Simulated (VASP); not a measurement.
Calculation: PBE GGA, VASP's PBE PAW potentials (set 64) (plane waves; VASP).

A VASP calculation is set up with these files.

### INCAR
```
SYSTEM = In
PREC = Normal
ENCUT = 300
EDIFF = 1E-5
NELM = 100
ALGO = Fast
LREAL = Auto
ISMEAR = -1
SIGMA = 0.0689
GGA = PE
LWAVE = .FALSE.
LCHARG = .FALSE.
IBRION = 0
NSW = 50
POTIM = 2
ISYM = 0
TEBEG = 800
TEEND = 800
MDALGO = 2
SMASS = 0
ISIF = 2
NELMIN = 4
RANDOM_SEED = 670691 0 0
```

### POSCAR
```
In
1
   -4.8750000000     4.8750000000     7.4250000000
    4.8750000000    -4.8750000000     7.4250000000
    4.8750000000     4.8750000000    -7.4250000000
In
27
Direct
  0.0000000000   0.0000000000   0.0000000000
  0.0000000000   0.0000000000   0.3333330000
  0.0000000000   0.0000000000   0.6666670000
  0.0000000000   0.3333330000   0.0000000000
  0.0000000000   0.3333330000   0.3333330000
  0.0000000000   0.3333330000   0.6666670000
  0.0000000000   0.6666670000   0.0000000000
  0.0000000000   0.6666670000   0.3333330000
  0.0000000000   0.6666670000   0.6666670000
  0.3333330000   0.0000000000   0.0000000000
  0.3333330000   0.0000000000   0.3333330000
  0.3333330000   0.0000000000   0.6666670000
  0.3333330000   0.3333330000   0.0000000000
  0.3333330000   0.3333330000   0.3333330000
  0.3333330000   0.3333330000   0.6666670000
  0.3333330000   0.6666670000   0.0000000000
  0.3333330000   0.6666670000   0.3333330000
  0.3333330000   0.6666670000   0.6666670000
  0.6666670000   0.0000000000   0.0000000000
  0.6666670000   0.0000000000   0.3333330000
  0.6666670000   0.0000000000   0.6666670000
  0.6666670000   0.3333330000   0.0000000000
  0.6666670000   0.3333330000   0.3333330000
  0.6666670000   0.3333330000   0.6666670000
  0.6666670000   0.6666670000   0.0000000000
  0.6666670000   0.6666670000   0.3333330000
  0.6666670000   0.6666670000   0.6666670000
```

**KPOINTS**
```
Automatic mesh
0
Gamma
1 1 1
0 0 0
```

POTCAR, in this order: In_d (PBE.64 set). Program: vasp_gam.

Output of the run:

OSZICAR:
```
...
DAV:   1    -0.520603575239E+02   -0.26601E-01   -0.69854E-03   582   0.763E-01    0.198E-02
RMM:   2    -0.520605192471E+02   -0.16172E-03   -0.16434E-03   454   0.115E-01    0.190E-02
RMM:   3    -0.520605485462E+02   -0.29299E-04   -0.29782E-04   456   0.492E-02    0.205E-02
RMM:   4    -0.520605571885E+02   -0.86422E-05   -0.92018E-05   379   0.254E-02
     37 T=   738. E= -.48262390E+02 F= -.52060557E+02 E0= -.51830613E+02  EK= 0.24796E+01 SP= 0.13E+01 SK= 0.12E-01
       N       E                     dE             d eps       ncg     rms          rms(c)
DAV:   1    -0.520857561879E+02   -0.25208E-01   -0.56069E-03   542   0.732E-01    0.301E-02
RMM:   2    -0.520858646028E+02   -0.10841E-03   -0.10953E-03   456   0.106E-01    0.267E-02
RMM:   3    -0.520858879080E+02   -0.23305E-04   -0.24016E-04   457   0.438E-02    0.243E-02
RMM:   4    -0.520858961542E+02   -0.82462E-05   -0.88619E-05   385   0.242E-02
     38 T=   735. E= -.48262305E+02 F= -.52085896E+02 E0= -.51859995E+02  EK= 0.24700E+01 SP= 0.13E+01 SK= 0.94E-02
       N       E                     dE             d eps       ncg     rms          rms(c)
DAV:   1    -0.521098734906E+02   -0.23986E-01   -0.42398E-03   608   0.748E-01    0.835E-02
RMM:   2    -0.521099657170E+02   -0.92226E-04   -0.96833E-04   461   0.892E-02    0.451E-02
RMM:   3    -0.521099831453E+02   -0.17428E-04   -0.17336E-04   444   0.395E-02    0.724E-03
RMM:   4    -0.521099875784E+02   -0.44331E-05   -0.62225E-05   334   0.222E-02
     39 T=   733. E= -.48262138E+02 F= -.52109988E+02 E0= -.51887877E+02  EK= 0.24644E+01 SP= 0.14E+01 SK= 0.67E-02
       N       E                     dE             d eps       ncg     rms          rms(c)
DAV:   1    -0.521328609840E+02   -0.22878E-01   -0.40624E-03   630   0.756E-01    0.239E-02
RMM:   2    -0.521329805130E+02   -0.11953E-03   -0.12209E-03   457   0.999E-02    0.192E-02
RMM:   3    -0.521330014861E+02   -0.20973E-04   -0.21767E-04   443   0.439E-02    0.146E-02
RMM:   4    -0.521330075969E+02   -0.61108E-05   -0.74387E-05   364   0.235E-02
     40 T=   733. E= -.48261868E+02 F= -.52133008E+02 E0= -.51914451E+02  EK= 0.24629E+01 SP= 0.14E+01 SK= 0.44E-02
       N       E                     dE             d eps       ncg     rms          rms(c)
DAV:   1    -0.521548729432E+02   -0.21871E-01   -0.42884E-03   590   0.746E-01    0.257E-02
RMM:   2    -0.521549906380E+02   -0.11769E-03   -0.11903E-03   456   0.102E-01    0.105E-02
RMM:   3    -0.521550127561E+02   -0.22118E-04   -0.22507E-04   457   0.428E-02    0.666E-03
RMM:   4    -0.521550188291E+02   -0.60730E-05   -0.71304E-05   340   0.228E-02
     41 T=   734. E= -.48261647E+02 F= -.52155019E+02 E0= -.51939736E+02  EK= 0.24654E+01 SP= 0.14E+01 SK= 0.26E-02
       N       E                     dE             d eps       ncg     rms          rms(c)
DAV:   1    -0.521758751981E+02   -0.20862E-01   -0.47971E-03   600   0.749E-01    0.164E-02
RMM:   2    -0.521760056590E+02   -0.13046E-03   -0.13086E-03   452   0.104E-01    0.105E-02
RMM:   3    -0.521760285022E+02   -0.22843E-04   -0.23822E-04   449   0.449E-02    0.115E-02
RMM:   4    -0.521760362122E+02   -0.77100E-05   -0.86234E-05   370   0.245E-02
     42 T=   736. E= -.48261489E+02 F= -.52176036E+02 E0= -.51963767E+02  EK= 0.24719E+01 SP= 0.14E+01 SK= 0.13E-02
       N       E                     dE             d eps       ncg     rms          rms(c)
DAV:   1    -0.521960106486E+02   -0.19982E-01   -0.50768E-03   568   0.758E-01    0.183E-02
RMM:   2    -0.521961663485E+02   -0.15570E-03   -0.15623E-03   454   0.110E-01    0.178E-02
RMM:   3    -0.521961938890E+02   -0.27541E-04   -0.28558E-04   450   0.479E-02    0.200E-02
RMM:   4    -0.521962036044E+02   -0.97154E-05   -0.10457E-04   386   0.256E-02    0.266E-02
RMM:   5    -0.521962045500E+02   -0.94557E-06   -0.15259E-05   246   0.141E-02
     43 T=   739. E= -.48261390E+02 F= -.52196205E+02 E0= -.51986684E+02  EK= 0.24823E+01 SP= 0.15E+01 SK= 0.49E-03
       N       E                     dE             d eps       ncg     rms          rms(c)
DAV:   1    -0.522155041904E+02   -0.19301E-01   -0.62760E-03   542   0.776E-01    0.532E-02
RMM:   2    -0.522156487870E+02   -0.14460E-03   -0.14566E-03   448   0.112E-01    0.369E-02
RMM:   3    -0.522156757902E+02   -0.27003E-04   -0.27802E-04   461   0.480E-02    0.155E-02
RMM:   4    -0.522156828153E+02   -0.70251E-05   -0.93117E-05   380   0.274E-02
     44 T=   743. E= -.48261332E+02 F= -.52215683E+02 E0= -.52008642E+02  EK= 0.24967E+01 SP= 0.15E+01 SK= 0.74E-04
       N       E                     dE             d eps       ncg     rms          rms(c)
DAV:   1    -0.522344976538E+02   -0.18822E-01   -0.60923E-03   560   0.760E-01    0.106E-01
RMM:   2    -0.522346437588E+02   -0.14610E-03   -0.15218E-03   458   0.117E-01    0.530E-02
RMM:   3    -0.522346767122E+02   -0.32953E-04   -0.32835E-04   469   0.516E-02    0.114E-02
RMM:   4    -0.522346874556E+02   -0.10743E-04   -0.13390E-04   419   0.306E-02    0.118E-02
RMM:   5    -0.522346883853E+02   -0.92964E-06   -0.16097E-05   242   0.135E-02
     45 T=   748. E= -.48261312E+02 F= -.52234688E+02 E0= -.52029864E+02  EK= 0.25149E+01 SP= 0.15E+01 SK= 0.15E-04
       N       E                     dE             d eps       ncg     rms          rms(c)
DAV:   1    -0.522531087912E+02   -0.18421E-01   -0.66296E-03   600   0.800E-01    0.183E-02
RMM:   2    -0.522533005827E+02   -0.19179E-03   -0.19276E-03   448   0.120E-01    0.112E-02
RMM:   3    -0.522533298181E+02   -0.29235E-04   -0.31841E-04   461   0.522E-02    0.124E-02
RMM:   4    -0.522533393532E+02   -0.95351E-05   -0.10444E-04   386   0.262E-02    0.151E-02
RMM:   5    -0.522533409057E+02   -0.15525E-05   -0.19568E-05   253   0.144E-02
     46 T=   755. E= -.48261259E+02 F= -.52253341E+02 E0= -.52050469E+02  EK= 0.25368E+01 SP= 0.15E+01 SK= 0.22E-03
       N       E                     dE             d eps       ncg     rms          rms(c)
DAV:   1    -0.522717813778E+02   -0.18442E-01   -0.80076E-03   544   0.768E-01    0.262E-02
RMM:   2    -0.522719662406E+02   -0.18486E-03   -0.18693E-03   448   0.133E-01    0.156E-02
RMM:   3    -0.522720014846E+02   -0.35244E-04   -0.37177E-04   466   0.549E-02    0.158E-02
RMM:   4    -0.522720127370E+02   -0.11252E-04   -0.12474E-04   423   0.300E-02    0.185E-02
RMM:   5    -0.522720144174E+02   -0.16804E-05   -0.20020E-05   254   0.137E-02
     47 T=   762. E= -.48261234E+02 F= -.52272014E+02 E0= -.52070845E+02  EK= 0.25623E+01 SP= 0.14E+01 SK= 0.59E-03
       N       E                     dE             d eps       ncg     rms          rms(c)
DAV:   1    -0.522907225424E+02   -0.18710E-01   -0.77855E-03   542   0.790E-01    0.261E-02
RMM:   2    -0.522908956641E+02   -0.17312E-03   -0.17327E-03   448   0.117E-01    0.232E-02
RMM:   3    -0.522909278232E+02   -0.32159E-04   -0.33544E-04   461   0.511E-02    0.244E-02
RMM:   4    -0.522909378627E+02   -0.10039E-04   -0.10893E-04   395   0.273E-02    0.276E-02
RMM:   5    -0.522909400730E+02   -0.22104E-05   -0.20447E-05   256   0.148E-02
     48 T=   771. E= -.48261150E+02 F= -.52290940E+02 E0= -.52091214E+02  EK= 0.25911E+01 SP= 0.14E+01 SK= 0.10E-02
       N       E                     dE             d eps       ncg     rms          rms(c)
DAV:   1    -0.523100179621E+02   -0.19080E-01   -0.64771E-03   608   0.805E-01    0.131E-01
RMM:   2    -0.523102831462E+02   -0.26518E-03   -0.28531E-03   449   0.137E-01    0.656E-02
RMM:   3    -0.523103224832E+02   -0.39337E-04   -0.45939E-04   463   0.647E-02    0.131E-02
RMM:   4    -0.523103320930E+02   -0.96098E-05   -0.13084E-04   423   0.335E-02    0.597E-03
RMM:   5    -0.523103361618E+02   -0.40688E-05   -0.44620E-05   304   0.169E-02
     49 T=   780. E= -.48261057E+02 F= -.52310336E+02 E0= -.52111831E+02  EK= 0.26229E+01 SP= 0.14E+01 SK= 0.14E-02
       N       E                     dE             d eps       ncg     rms          rms(c)
DAV:   1    -0.523301872129E+02   -0.19855E-01   -0.79735E-03   560   0.818E-01    0.494E-02
RMM:   2    -0.523303931828E+02   -0.20597E-03   -0.20714E-03   447   0.136E-01    0.409E-02
RMM:   3    -0.523304312823E+02   -0.38100E-04   -0.40051E-04   468   0.577E-02    0.253E-02
RMM:   4    -0.523304413778E+02   -0.10096E-04   -0.12539E-04   423   0.309E-02    0.100E-02
RMM:   5    -0.523304431350E+02   -0.17572E-05   -0.25598E-05   263   0.148E-02
     50 T=   791. E= -.48261014E+02 F= -.52330443E+02 E0= -.52132930E+02  EK= 0.26570E+01 SP= 0.14E+01 SK= 0.17E-02
```

OUTCAR:
```
------------------------ aborting loop because EDIFF is reached ----------------------------------------
  FORCE on cell =-STRESS in cart. coord.  units (eV):
  Direction    XX          YY          ZZ          XY          YZ          ZX
  --------------------------------------------------------------------------------------
  Total       14.5929441     16.9644631     60.8553037     -4.9273361     -3.1440419      2.2131392
  in kB       33.1243840     38.5074724    138.1348712    -11.1845129     -7.1366306      5.0235835
  external PRESSURE =      69.9222425 kB  Pullay stress =       0.0000000 kB
  kinetic pressure (ideal gas correction) =      3.99 kB
  total pressure  =     73.92 kB
  Total+kin.    37.480      43.313     140.958     -11.240      -8.299       5.040
  volume of cell :      705.84
      direct lattice vectors                 reciprocal lattice vectors
    -4.875000000  4.875000000  7.425000000     0.000000000  0.102564103  0.067340067
     4.875000000 -4.875000000  7.425000000     0.102564103  0.000000000  0.067340067
     4.875000000  4.875000000 -7.425000000     0.102564103  0.102564103  0.000000000
 POSITION                                       TOTAL-FORCE (eV/Angst)
 -----------------------------------------------------------------------------------
      0.08004      0.02611      0.17306         0.578953     -0.275858      0.090215
     -3.30962      6.40513      5.04753         0.123334      0.110558     -0.375540
      3.15385      3.23979      9.83225        -0.027599      0.407992      0.326090
      6.42786      3.22094     -4.74413        -0.216750     -0.261440      0.066432
      2.97155      0.30177     -0.17093         0.275111      0.031196     -0.025277
      4.81596      2.02213     -2.36903        -0.190044     -0.145398     -0.309850
     -1.25119      1.70724     11.86190        -0.855137      0.482404      0.635811
      4.57612     -1.48060      2.38445        -0.056755      0.507414     -0.452072
      6.91886      0.14529      0.01493        -0.082858     -0.098534     -0.360776
      8.12238      1.45490      2.28672         0.050074      0.400003      0.473328
      4.42135     -1.88732      7.33967         1.052687     -0.098928      0.105091
      6.15346     -0.37357      5.22210        -0.388429     -0.253877      0.321194
     -0.07379      0.45078      4.93012        -0.010670     -0.322129     -0.110324
      1.77155      1.40632      2.82865         0.046042      0.360778     -0.188542
      3.79034      3.22590      0.00047         0.205014     -0.497045      0.412740
      1.86426     -1.55665      7.03166        -1.170168     -0.775929     -0.253393
      3.26411     -0.03479      4.84645         0.150167      0.127757      0.039439
      4.88490      1.72066      2.50980        -0.072182      0.057817      0.393416
      6.45531      3.18580      4.85874         0.173360     -0.131332     -0.431948
     -1.45128      5.28792      2.51155        -0.148356     -0.513975      0.809264
      4.46651      1.72659      7.56827         0.446653      0.490085     -0.915049
      3.15110      5.94449      0.31386         0.015931      0.577281     -0.156911
     -0.13387      3.45301      4.84881        -0.441722      0.725011      0.156902
      1.77858      4.60130      2.35805        -0.090185     -0.560455      0.197473
      0.06477      0.22673     10.01797         0.902585     -0.441109     -0.467740
      1.64901      1.14880      7.44708        -0.541250      0.183130      0.149668
      3.43786      3.18133      4.99999         0.266328     -0.059067     -0.100881
 -----------------------------------------------------------------------------------
    total drift:                               -0.005866      0.026349      0.028759
  FREE ENERGIE OF THE ION-ELECTRON SYSTEM (eV)
  ---------------------------------------------------
  free  energy   TOTEN  =       -52.3304431350 eV

  energy  without entropy=      -51.9354170988  energy(sigma->0) =      -52.13293012
  ENERGY OF THE ELECTRON-ION-THERMOSTAT SYSTEM (eV)
  ---------------------------------------------------
% ion-electron   TOTEN  =       -52.330443  see above
  kinetic energy EKIN   =         2.657013
  kin. lattice  EKIN_LAT=         0.000000  (temperature  790.59 K)
  nose potential ES     =         1.410753
  nose kinetic   EPS    =         0.001663
  ---------------------------------------------------
  total energy   ETOTAL =       -48.261014 eV
```
(Selected blocks of OUTCAR.)

### CONTCAR
```
In
   1.00000000000000
    -4.8750000000000000    4.8750000000000000    7.4249999999999998
     4.8750000000000000   -4.8750000000000000    7.4249999999999998
     4.8750000000000000    4.8750000000000000   -7.4249999999999998
  In
    27
Direct
     0.0143318372320135    0.0198623801223527    0.0108870325995231
    -0.0031630252800935    0.0004520731954217    0.3174875291719228
    -0.0056089804284730   -0.0144241219848942    0.6557579325632024
     0.0108828670869475    0.3397981667131166   -0.0103790938004226
     0.0194400028404369    0.2932642200595417    0.3357250204204812
     0.0478679168005808    0.3344146051663083    0.7013432910033508
    -0.0261178875933603    0.6704543419079180    0.0467743096474950
     0.0087124861443593    0.6299141526089118    0.3174889867015481
     0.0159072460417259    0.7106318219106176    0.7245279329783620
     0.3032087526215858   -0.0129472454045849   -0.0177141249976108
     0.3006820952832802   -0.0522743263525471    0.2599004383292719
     0.3133415780974318   -0.0172200433258005    0.5928088055906572
     0.3782285141999497    0.3244270302731326    0.0386656962936112
     0.3347196373492280    0.3721791261483366    0.3259360755921921
     0.3308931227704852    0.3887846752620324    0.7196140250180293
     0.3138562224399301    0.6647189591530733    0.0315501187434135
     0.3227915827620358    0.6611407374925532    0.3312123668069141
     0.3454881632696375    0.6700253965231125    0.6774927418928557
     0.6539370842468588   -0.0107283444686127   -0.0111676610021512
     0.7114789647359848    0.0202794631415829    0.3935018903116663
     0.6867342988209504   -0.0322483615053157    0.6351902406565247
     0.6308268636734314    0.3443251335119129   -0.0671183857686144
     0.6806736731108296    0.3127888290132739    0.3404247803092703
     0.6307194634300928    0.3412098408176813    0.6543463488949214
     0.6978643613728720    0.6812535996490076    0.0298969732897109
     0.6193131746847076    0.6706166299081828    0.2869554130141434
     0.6629899842865707    0.6893012604636859    0.6788913157397306
```

At this cut-off the stress carries a Pulay error, which pulls relaxed volumes low. The larger fault is the k-mesh: Γ alone is far too coarse for a metal in a cell of 27 atoms, so the energies, forces and strongly anisotropic stress aren't converged. The 50 steps, started from the perfect crystal, are also too few to melt it or to give equilibrium averages at 800 K.

The cell is a supercell, built from In (bct). Its lattice is the typed one, not relaxed at this level.
